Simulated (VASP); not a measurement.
# CaMg (Fm-3m) in VASP: single point with PBE

Aim: the single point of CaMg with PBE.

Everything below comes from runs of VASP 6.6.1. Logs are shortened: lines on timing, memory, paths and dates and some standing lists are left out, and cuts for length are marked.

## 1. The cell of the first run

The structure is cubic, space group Fm-3m (No. 225). Conventional cell: a = 5.425 Å, b = 5.425 Å, c = 5.425 Å, α = 90.00°, β = 90.00°, γ = 90.00°. Ca (site symmetry m-3m) has 6 Mg at 2.71 Å within 3.6 Å. Within 3.6 Å of Mg (site symmetry m-3m) lie 6 Ca at 2.71 Å.

## 2. Single point, PBE

The input, INCAR:

```
PREC     = Accurate       # precision mode
ENCUT    = 600            # plane-wave cutoff, eV
EDIFF    = 1E-6           # SCF threshold, eV
ISMEAR   = 0              # smearing method
SIGMA    = 0.1            # smearing width, eV
LREAL    = False          # projectors in reciprocal space
LASPH    = True           # aspherical terms in the spheres
NELM     = 120            # most SCF steps
ALGO     = Normal         # electronic algorithm
ISIF     = 2              # what is computed and relaxed
LWAVE    = False          # write WAVECAR
LCHARG   = False          # write CHGCAR
GGA      = PE             # functional
NBANDS   = 13             # bands
GGA_COMPAT= False
```

The input, KPOINTS:

```
regular mesh
0
Gamma
  6 6 6
```

The input, POSCAR:

```
CaMg
1.0
    0.0000000000      2.7123518100      2.7123518100
    2.7123518100      0.0000000000      2.7123518100
    2.7123518100      2.7123518100      0.0000000000
Ca Mg
1 1
Direct
    0.5000000000      0.5000000000      0.5000000000
    0.0000000000      0.0000000000      0.0000000000
```

Potentials or basis: VASP PAW PBE potentials, release 64 (Ca_sv, Mg).

Run with:

```sh
> cat potpaw_PBE.64/Ca_sv/POTCAR potpaw_PBE.64/Mg/POTCAR > POTCAR
> mpirun -np 1 vasp_std > vasp.out
```

OUTCAR:

```text
PREC = Accurate
   ENCUT = 600
   EDIFF = 1E-6
   ISMEAR = 0
   LREAL = False
   LASPH = True
   NELM = 120
   ISIF = 2
   GGA = PE

 ion  position               nearest neighbor table
   1  0.500  0.500  0.500-   2 2.71   2 2.71   2 2.71   2 2.71   2 2.71   2 2.71
   2  0.000  0.000  0.000-   1 2.71   1 2.71   1 2.71   1 2.71   1 2.71   1 2.71

  LATTYP: Found a face centered cubic cell.
 ALAT       =     5.4247036200

  Lattice vectors:

 A1 = (   0.0000000000,   2.7123518100,   2.7123518100)
 A2 = (   2.7123518100,   0.0000000000,   2.7123518100)
 A3 = (   2.7123518100,   2.7123518100,   0.0000000000)

Analysis of symmetry for initial positions (statically):
=====================================================================
 Subroutine PRICEL returns:
 Original cell was already a primitive cell.

 Routine SETGRP: Setting up the symmetry group for a
 face centered cubic supercell.

 Subroutine GETGRP returns: Found 48 space group operations
 (whereof 48 operations were pure point group operations)
 out of a pool of 48 trial point group operations.

The static configuration has the point symmetry O_h .

Analysis of symmetry for dynamics (positions and initial velocities):
=====================================================================
 Subroutine PRICEL returns:
 Original cell was already a primitive cell.

 Routine SETGRP: Setting up the symmetry group for a
 face centered cubic supercell.

 Subroutine GETGRP returns: Found 48 space group operations
 (whereof 48 operations were pure point group operations)
 out of a pool of 48 trial point group operations.

The dynamic configuration has the point symmetry O_h .

 Subroutine INISYM returns: Found 48 space group operations
 (whereof 48 operations are pure point group operations),
 and found     1 'primitive' translations

----------------------------------------------------------------------------------------

                                     Primitive cell

  volume of cell :      39.9087

  direct lattice vectors                    reciprocal lattice vectors
     0.000000000  2.712351810  2.712351810    -0.184341868  0.184341868  0.184341868
     2.712351810  0.000000000  2.712351810     0.184341868 -0.184341868  0.184341868
     2.712351810  2.712351810  0.000000000     0.184341868  0.184341868 -0.184341868

  length of vectors
     3.835844716  3.835844716  3.835844716     0.319289482  0.319289482  0.319289482

  position of ions in fractional coordinates (direct lattice)
     0.500000000  0.500000000  0.500000000
     0.000000000  0.000000000  0.000000000

  ion indices of the primitive-cell ions
   primitive index   ion index
                 1           1
                 2           2

----------------------------------------------------------------------------------------

 KPOINTS: regular mesh

Automatic generation of k-mesh.
 Grid dimensions read from file:
 generate k-points for:    6    6    6

 Generating k-lattice:

  Cartesian coordinates                     Fractional coordinates (reciprocal lattice)
    -0.030723645  0.030723645  0.030723645     0.166666667  0.000000000  0.000000000
     0.030723645 -0.030723645  0.030723645     0.000000000  0.166666667  0.000000000
     0.030723645  0.030723645 -0.030723645     0.000000000  0.000000000  0.166666667

  Length of vectors
     0.053214914  0.053214914  0.053214914

  Shift w.r.t. Gamma in fractional coordinates (k-lattice)
     0.000000000  0.000000000  0.000000000

 Subroutine IBZKPT returns following result:
 ===========================================

 Found     16 irreducible k-points:

 Following reciprocal coordinates:
            Coordinates               Weight
  0.000000  0.000000  0.000000      1.000000
  0.166667  0.000000  0.000000      8.000000
  0.333333  0.000000  0.000000      8.000000
  0.500000  0.000000  0.000000      4.000000
  0.166667  0.166667  0.000000      6.000000
  0.333333  0.166667  0.000000     24.000000
[... 8 lines left out ...]
 -0.333333  0.333333  0.166667     24.000000
 -0.333333  0.500000  0.166667     12.000000
   k-points           NKPTS =     16   k-points in BZ     NKDIM =     16   number of bands    NBANDS=     13
   number of dos      NEDOS =    301   number of ions     NIONS =      2
   total plane-waves  NPLWV =  32768
   dimension x,y,z NGX =    32 NGY =   32 NGZ =   32
   dimension x,y,z NGXF=    64 NGYF=   64 NGZF=   64
   ions per type =               1   1
   NGX,Y,Z   is equivalent  to a cutoff of  13.87, 13.87, 13.87 a.u.
   NGXF,Y,Z  is equivalent  to a cutoff of  27.74, 27.74, 27.74 a.u.
 SYSTEM =  unknown system
   PREC   = accura    normal or accurate (medium, high low for compatibility)
   ISTART =      0    job   : 0-new  1-cont  2-samecut
   ICHARG =      2    charge: 1-file 2-atom 10-const
   ISPIN  =      1    spin polarized calculation?
   LNONCOLLINEAR =      F non collinear calculations
   LSORBIT =      F    spin-orbit coupling
   LASPH  =      T    aspherical Exc in radial PAW
   ENCUT  =  600.0 eV  44.10 Ry    6.64 a.u.   7.66  7.66  7.66*2*pi/ulx,y,z
   NELM   =    120;   NELMIN=  2; NELMDL= -5     # of ELM steps
   EDIFF  = 0.1E-05   stopping-criterion for ELM
   LREAL  =      F    real-space projection
   EDIFFG = 0.1E-04   stopping-criterion for IOM
   NSW    =      0    number of steps for IOM
   IBRION =     -1    ionic relax: 0-MD 1-quasi-New 2-CG
   NFREE  =      0    steps in history (QN), initial steepest desc. (CG)
   ISIF   =      2    stress and relaxation
   ISYM   =      2    0-nonsym 1-usesym 2-fastsym
   POTIM  = 0.5000    time-step for ionic-motion
   TEBEG  =    0.0;   TEEND  =   0.0 temperature during run
   PSTRESS=    0.0 pullay stress
   NELECT =      12.0000    total number of electrons
   NUPDOWN=      -1.0000    fix difference up-down
   EMIN   =  10.00;   EMAX   =-10.00  energy-range for DOS
   EFERMI =   0.00;   METHOD = LEGACY
   ISMEAR =     0;   SIGMA  =   0.10  broadening in eV -4-tet -1-fermi 0-gaus
   EFERMI_NEDOS =   21; number of points for ismear=-14 and -15
   IALGO  =     38    algorithm
   IMIX   =      4    mixing-type and parameters
     AMIX     =   0.40;   BMIX     =  1.00
     AMIX_MAG =   1.60;   BMIX_MAG =  1.00
  volume/ion in A,a.u.               =      19.95       134.66
  Fermi-wavevector in a.u.,A,eV,Ry     =   1.096762  2.072580 16.366282  1.202888
  Thomas-Fermi vector in A             =   2.233110
   LORBIT       =      0    0 simple, 1 ext, 2 COOP (PROOUT), +10 PAW based schemes
   GGA     = PE    functional components
   LHFCALC =     F    Hartree Fock is set to
   AEXX    =    0.0000 exact exchange contribution
   IVDW    =     0    specifies the selected vdW correction
   LEPSILON=     F    determine dielectric tensor
   LRPA    =     F    only Hartree local field effects (RPA)
 non-spin polarized calculation
 Gauss-broadening in eV      SIGMA  =   0.10
  energy-cutoff  :      600.00
  volume of cell :       39.91
 maximum number of plane-waves:      1363
 NGX is ok and might be reduce to    32
   NGX = 15   NGY = 15   NGZ = 15

 number of electron      11.9999999 magnetization

 Free energy of the ion-electron system (eV)
  ---------------------------------------------------
  ext. energy  EPLUGINS =         0.00000000
  ---------------------------------------------------
  free energy    TOTEN  =        -0.99271367 eV

  energy without entropy =       -0.97809607  energy(sigma->0) =       -0.98540487

 E-fermi :   4.3275     XC(G=0):  -9.7149

 val. band max:        4.2627734469   @ k =   0.5000   0.3333   0.1667
 cond. band min:       4.3385834078   @ k =  -0.3333   0.3333   0.1667
 fundamental gap:      0.0758099609
 Fermi energy:         4.3274792751

 k-point     1 :       0.0000    0.0000    0.0000
  band No.  band energies     occupation
      1     -36.0063      2.00000
      2     -17.0581      2.00000
      3     -17.0581      2.00000
      4     -17.0581      2.00000
      5      -1.6482      2.00000
      6       6.5143      0.00000
      7       6.5143      0.00000
      8       6.5143      0.00000
      9       7.5948      0.00000
     10       7.5948      0.00000
     11      12.1849      0.00000
     12      12.1849      0.00000
     13      12.1849      0.00000

 k-point     2 :       0.1667    0.0000    0.0000
  band No.  band energies     occupation
      1     -36.0002      2.00000
      2     -17.1215      2.00000
      3     -17.0670      2.00000
      4     -17.0670      2.00000
      5      -1.1399      2.00000
      6       5.6787      0.00000
      7       6.5902      0.00000
      8       6.5902      0.00000
      9       7.4471      0.00000
     10       7.4471      0.00000
     11      11.4578      0.00000
     12      13.0698      0.00000
     13      13.0698      0.00000

 k-point     3 :       0.3333    0.0000    0.0000
  band No.  band energies     occupation
      1     -35.9882      2.00000
      2     -17.2449      2.00000
      3     -17.0846      2.00000
      4     -17.0846      2.00000
      5       0.2357      2.00000
      6       4.0375      1.99996
      7       6.1097      0.00000
      8       6.1097      0.00000
      9       8.3534      0.00000
     10       8.3534      0.00000
     11      10.4609      0.00000
     12      12.6082      0.00000
     13      13.6140      0.00000

 k-point     4 :       0.5000    0.0000    0.0000
  band No.  band energies     occupation
      1     -35.9821      2.00000
      2     -17.3050      2.00000
      3     -17.0934      2.00000
      4     -17.0934      2.00000
      5       1.8787      2.00000
      6       2.3644      2.00000
      7       5.8512      0.00000
      8       5.8512      0.00000
      9       9.3003      0.00000
     10       9.3003      0.00000
     11      10.1494      0.00000
     12      11.6398      0.00000
     13      12.4497      0.00000

 k-point     5 :       0.1667    0.1667    0.0000
  band No.  band energies     occupation
      1     -35.9983      2.00000
      2     -17.1212      2.00000
      3     -17.0795      2.00000
      4     -17.0795      2.00000
      5      -0.9786      2.00000
      6       5.7091      0.00000
      7       6.4567      0.00000
      8       6.7125      0.00000
      9       6.7125      0.00000
     10       7.8360      0.00000
     11      12.3128      0.00000
     12      12.3128      0.00000
     13      12.9296      0.00000
[... 129 lines left out ...]
 k-point    14 :       0.5000    0.3333    0.1667
  band No.  band energies     occupation
      1     -35.9808      2.00000
      2     -17.2397      2.00000
      3     -17.1532      2.00000
      4     -17.1130      2.00000
      5       1.2720      2.00000
      6       4.2628      1.63985
      7       4.4333      0.13447
      8       6.4033      0.00000
      9       8.0395      0.00000
     10       9.3798      0.00000
     11       9.7831      0.00000
     12      11.1023      0.00000
     13      12.7134      0.00000

 k-point    15 :      -0.3333    0.3333    0.1667
  band No.  band energies     occupation
      1     -35.9770      2.00000
      2     -17.2450      2.00000
      3     -17.1824      2.00000
      4     -17.1269      2.00000
      5       2.6288      2.00000
      6       3.0919      2.00000
      7       4.3386      0.87522
      8       6.0835      0.00000
      9       8.5309      0.00000
     10       9.3226      0.00000
     11       9.5859      0.00000
     12      10.9647      0.00000
     13      11.7442      0.00000

 k-point    16 :      -0.3333    0.5000    0.1667
  band No.  band energies     occupation
      1     -35.9753      2.00000
      2     -17.2455      2.00000
      3     -17.1774      2.00000
      4     -17.1493      2.00000
      5       2.5886      2.00000
      6       3.7360      2.00000
      7       3.9685      2.00000
      8       6.0511      0.00000
      9       8.9073      0.00000
     10       9.2358      0.00000
     11       9.7105      0.00000
     12       9.8064      0.00000
     13      11.1630      0.00000

------------------------ aborting loop because EDIFF is reached ----------------------------------------

  FORCE on cell =-STRESS in cart. coord.  units (eV):
  Direction    XX          YY          ZZ          XY          YZ          ZX
  --------------------------------------------------------------------------------------
  -------------------------------------------------------------------------------------
  Total        7.5013873      7.5013873      7.5013873     -0.0000000      0.0000000      0.0000000
  in kB      301.1508663    301.1508663    301.1508663     -0.0000000      0.0000000      0.0000000
  external PRESSURE =     301.1508663 kB  Pullay stress =       0.0000000 kB

 VOLUME and BASIS-vectors are now :
 -----------------------------------------------------------------------------
  energy-cutoff  :      600.00
  volume of cell :       39.91
      direct lattice vectors                 reciprocal lattice vectors
     0.000000000  2.712351810  2.712351810    -0.184341868  0.184341868  0.184341868
     2.712351810  0.000000000  2.712351810     0.184341868 -0.184341868  0.184341868
     2.712351810  2.712351810  0.000000000     0.184341868  0.184341868 -0.184341868

 POSITION                                       TOTAL-FORCE (eV/Angst)
 -----------------------------------------------------------------------------------
      2.71235      2.71235      2.71235        -0.000000     -0.000000      0.000000
      0.00000      0.00000      0.00000         0.000000      0.000000      0.000000
 -----------------------------------------------------------------------------------
    total drift:                               -0.000000     -0.000000      0.000000

  FREE ENERGIE OF THE ION-ELECTRON SYSTEM (eV)
  ---------------------------------------------------
  free  energy   TOTEN  =        -0.9927136680 eV

  energy  without entropy=       -0.9780960703  energy(sigma->0) =       -0.98540487
```

It took 6.9 s on 1 thread of Intel Xeon Platinum 8559C (Emerald Rapids), shared host; peak memory 0.18 GiB.

Results:

| Property | Result |
| --- | --- |
| Free energy | -0.9927 eV |
| Pressure | 30.1 GPa |
| Band gap on the k mesh | zero (band 6 reaches 6.51 eV, above the bottom of band 7 at 3.87 eV) |
